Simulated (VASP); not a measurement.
Input:

```yaml
crystal:
  lattice:
    - [0.00000, 2.34315, 2.29965]
    - [2.38075, 0.00000, 2.29965]
    - [2.38075, 2.34315, 0.00000]
  atoms:
    - { symbol: Na, position: [0.00000, 0.00000, 0.00000] }
    - { symbol: F, position: [0.48603, 0.51397, 0.51397] }
```

Level of theory: PBE GGA, VASP's PBE PAW potentials (set 64) (plane waves; VASP). Settings: 520 eV cut-off, 9×9×9 Γ-centred mesh, Gaussian smearing of 0.050 eV, potentials Na_pv F.

Problem. Predict the energy per atom (σ→0), band gap (on the k-mesh) with the smallest direct gap where there is one.

Solution. 
```
Item                                          Value
-----------------------------------  --------------
band gap (on the k-mesh)                    6.13 eV
smallest direct gap (on the k-mesh)         6.13 eV
energy per atom (σ→0)                -4.281 eV/atom
```

Total energies compare only between runs with the same potentials, cut-off and functional.

The compound is NaF in the rock salt structure. The cell was not relaxed at this level, atoms are displaced from their ideal sites.
